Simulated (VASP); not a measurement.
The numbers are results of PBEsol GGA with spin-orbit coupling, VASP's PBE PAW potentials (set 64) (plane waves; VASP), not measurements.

A VASP calculation is set up with these files.

**INCAR**
```
# general
SYSTEM         =  NaH2Pd3
PREC           =  Accurate
ENCUT          =  300
LREAL          =  F
LASPH          =  T   # aspherical one-centre terms

# electronic loop
EDIFF          =  1E-6
NELM           =  100   # most electronic steps
ALGO           =  Normal
LMAXMIX        =  4

# smearing
ISMEAR         =  -1   # Fermi-Dirac
SIGMA          =  0.1   # width (eV)

# functional
GGA            =  PS   # PBEsol
GGA_COMPAT     =  F

# spin
MAGMOM         =  0.0 0.0 0.0 0.0 0.0 0.0 0.0 0.0 0.0 0.0 0.0 0.0 0.0 0.0 0.0 0.0 0.0 0.0
LSORBIT        =  T
LNONCOLLINEAR  =  T

# ions
ISIF           =  2

# output
LWAVE          =  F
LCHARG         =  F
LORBIT         =  11
```

**POSCAR**
```
NaH2Pd3
1
    2.8265700000    -4.3103050000     0.0000000000
    2.8265700000     4.3103050000     0.0000000000
    0.0000000000     0.0000000000     2.8135600000
Na H Pd
1 2 3
Direct
  0.5000000000   0.5000000000   0.0000000000
  0.2156300000   0.7843700000   0.0000000000
  0.7843700000   0.2156300000   0.0000000000
  0.0000000000   0.0000000000   0.0000000000
  0.5000000000   0.0000000000   0.5000000000
  0.0000000000   0.5000000000   0.5000000000
```

**KPOINTS**
```
Automatic
0
G
 5 5 8
0 0 0
```

POTCAR, in this order: Na_pv H Pd (PBE.64 set). Program: vasp_ncl.

The run wrote:

File OSZICAR:
```
       N       E                     dE             d eps       ncg     rms          rms(c)
DAV:   1     0.251808462599E+03    0.25181E+03   -0.13798E+04  4300   0.125E+03
DAV:   2    -0.809039385461E+01   -0.25990E+03   -0.24827E+03  4376   0.355E+02
DAV:   3    -0.276025109847E+02   -0.19512E+02   -0.18306E+02  4714   0.101E+02
DAV:   4    -0.282206942938E+02   -0.61818E+00   -0.61010E+00  4754   0.183E+01
DAV:   5    -0.282425582335E+02   -0.21864E-01   -0.21858E-01  5544   0.344E+00    0.128E+01
DAV:   6    -0.273089080133E+02    0.93365E+00   -0.48432E+00  4458   0.166E+01    0.559E+00
DAV:   7    -0.272292150279E+02    0.79693E-01   -0.29665E-01  4468   0.486E+00    0.338E+00
DAV:   8    -0.272066641604E+02    0.22551E-01   -0.55023E-02  5328   0.261E+00    0.941E-01
DAV:   9    -0.272027971366E+02    0.38670E-02   -0.18635E-02  4490   0.204E+00    0.236E-01
DAV:  10    -0.272024415915E+02    0.35555E-03   -0.15895E-03  4556   0.581E-01    0.131E-01
DAV:  11    -0.272023362683E+02    0.10532E-03   -0.30490E-04  4724   0.180E-01    0.276E-02
DAV:  12    -0.272023316331E+02    0.46351E-05   -0.28575E-05  4696   0.459E-02    0.101E-02
DAV:  13    -0.272023304130E+02    0.12202E-05   -0.27744E-06  3912   0.201E-02    0.519E-03
DAV:  14    -0.272023303191E+02    0.93899E-07   -0.43310E-07  2342   0.559E-03
   1 F= -.27202330E+02 E0= -.27172439E+02  d E =-.597828E-01  mag=     0.0000     0.0000     0.0000
```

File OUTCAR:
```
------------------------ aborting loop because EDIFF is reached ----------------------------------------
  FORCE on cell =-STRESS in cart. coord.  units (eV):
  Direction    XX          YY          ZZ          XY          YZ          ZX
  --------------------------------------------------------------------------------------
  Total       -1.4905166     -1.3156769     -1.7338065      0.0000000      0.0000000      0.0000000
  in kB      -34.8332070    -30.7472241    -40.5188652      0.0000000      0.0000000      0.0000000
  external PRESSURE =     -35.3664321 kB  Pullay stress =       0.0000000 kB
  volume of cell :       68.56
      direct lattice vectors                 reciprocal lattice vectors
     2.826570000 -4.310305000  0.000000000     0.176892842 -0.116001072  0.000000000
     2.826570000  4.310305000  0.000000000     0.176892842  0.116001072  0.000000000
     0.000000000  0.000000000  2.813560000     0.000000000  0.000000000  0.355421601
 POSITION                                       TOTAL-FORCE (eV/Angst)
 -----------------------------------------------------------------------------------
      2.82657      0.00000      0.00000        -0.000000      0.000000      0.000000
      2.82657      2.45144      0.00000         0.000000      0.009599      0.000000
      2.82657     -2.45144      0.00000         0.000000     -0.009599     -0.000000
      0.00000      0.00000      0.00000         0.000000      0.000000      0.000000
      1.41328     -2.15515      1.40678         0.000000     -0.000000      0.000000
      1.41328      2.15515      1.40678         0.000000      0.000000      0.000000
 -----------------------------------------------------------------------------------
    total drift:                                0.000000      0.000000      0.000000
  FREE ENERGIE OF THE ION-ELECTRON SYSTEM (eV)
  ---------------------------------------------------
  free  energy   TOTEN  =       -27.2023303191 eV

  energy  without entropy=      -27.1425475297  energy(sigma->0) =      -27.17243892

 total charge

# of ion       s       p       d       tot
------------------------------------------
    1        0.105   6.009   0.000   6.114
    2        0.461   0.027   0.000   0.488
    3        0.461   0.027   0.000   0.488
    4        0.432   0.419   8.565   9.417
    5        0.427   0.429   8.597   9.454
    6        0.427   0.429   8.597   9.454
--------------------------------------------------
tot          2.315   7.339  25.759  35.413

 magnetization (x)

# of ion       s       p       d       tot
------------------------------------------
    1        0.000   0.000   0.000   0.000
    2        0.000   0.000   0.000   0.000
    3        0.000   0.000   0.000   0.000
    4        0.000   0.000   0.000   0.000
    5        0.000   0.000   0.000   0.000
    6        0.000   0.000   0.000   0.000
--------------------------------------------------
tot          0.000   0.000   0.000   0.000

 magnetization (y)

# of ion       s       p       d       tot
------------------------------------------
    1        0.000   0.000   0.000   0.000
    2        0.000   0.000   0.000   0.000
    3        0.000   0.000   0.000   0.000
    4        0.000   0.000   0.000   0.000
    5        0.000   0.000   0.000   0.000
    6        0.000   0.000   0.000   0.000
--------------------------------------------------
tot          0.000   0.000   0.000   0.000

 magnetization (z)

# of ion       s       p       d       tot
------------------------------------------
    1        0.000  -0.000   0.000  -0.000
    2        0.000   0.000   0.000   0.000
    3        0.000   0.000   0.000   0.000
    4       -0.000  -0.000   0.000  -0.000
    5       -0.000  -0.000   0.000  -0.000
    6        0.000   0.000  -0.000   0.000
--------------------------------------------------
tot          0.000  -0.000   0.000   0.000

 Ion:    1  E_soc:     -0.0008203

 Ion:    2  E_soc:     -0.0000003

 Ion:    3  E_soc:     -0.0000003

 Ion:    4  E_soc:     -0.0687543

 Ion:    5  E_soc:     -0.0676011

 Ion:    6  E_soc:     -0.0676011
```
(Selected blocks of OUTCAR.)

### OUTCAR
```
 val. band max:        6.8867862701   @ k =  -0.4000   0.2000   0.0000

 cond. band min:       6.9438399748   @ k =   0.4000   0.4000   0.3750


 Fermi energy:         6.9197634640

 k-point     1 :       0.0000    0.0000    0.0000
  band No.  band energies     occupation
      1     -16.3463      1.00000
      2     -16.3463      1.00000
      3     -16.1875      1.00000
      4     -16.1875      1.00000
      5     -16.1327      1.00000
      6     -16.1327      1.00000
      7      -2.2763      1.00000
      8      -2.2763      1.00000
      9       2.0408      1.00000
     10       2.0408      1.00000
     11       2.2197      1.00000
     12       2.2197      1.00000
     13       2.3532      1.00000
     14       2.3532      1.00000
     15       2.4869      1.00000
     16       2.4869      1.00000
     17       2.8365      1.00000
     18       2.8365      1.00000
     19       3.8618      1.00000
     20       3.8618      1.00000
     21       4.0603      1.00000
     22       4.0603      1.00000
     23       4.3068      1.00000
     24       4.3068      1.00000
     25       5.0400      1.00000
     26       5.0400      1.00000
     27       5.1434      1.00000
     28       5.1434      1.00000
     29       5.3757      1.00000
     30       5.3757      1.00000
     31       5.5324      1.00000
     32       5.5324      1.00000
     33       5.8844      0.99997
     34       5.8844      0.99997
     35       6.4569      0.99033
     36       6.4569      0.99033
     37       6.5446      0.97706
     38       6.5446      0.97706
     39       6.7035      0.89684
     40       6.7035      0.89684
     41       8.1977      0.00000
     42       8.1977      0.00000
     43       8.8596      0.00000
     44       8.8596      0.00000
     45      11.1327      0.00000
     46      11.1327      0.00000

 k-point     2 :       0.2000   -0.0000    0.0000
  band No.  band energies     occupation
      1     -16.3474      1.00000
      2     -16.3474      1.00000
...
```

NaH2Pd3 is a metal here: the "val. band max" and "cond. band min" lines give only the mesh levels on either side of the Fermi energy, not the edges of a gap.

At this cut-off the stress carries a Pulay error, which pulls relaxed volumes low.

The structure comes from a computed database's NaH2Pd3 entry (Cmmm); how it stands against other phases isn't given here. The cell was not relaxed at this level. The run is one of a series of settings (GGA_COMPAT = .FALSE., LNONCOLLINEAR = .TRUE., LSORBIT = .TRUE., MAGMOM = 0.0 0.0 0.0 0.0 0.0 0.0 0.0 0.0 0.0 0.0 0.0 0.0 0.0 0.0 0.0 0.0 0.0 0.0, program vasp_ncl against the base run), some of them coarse on purpose.
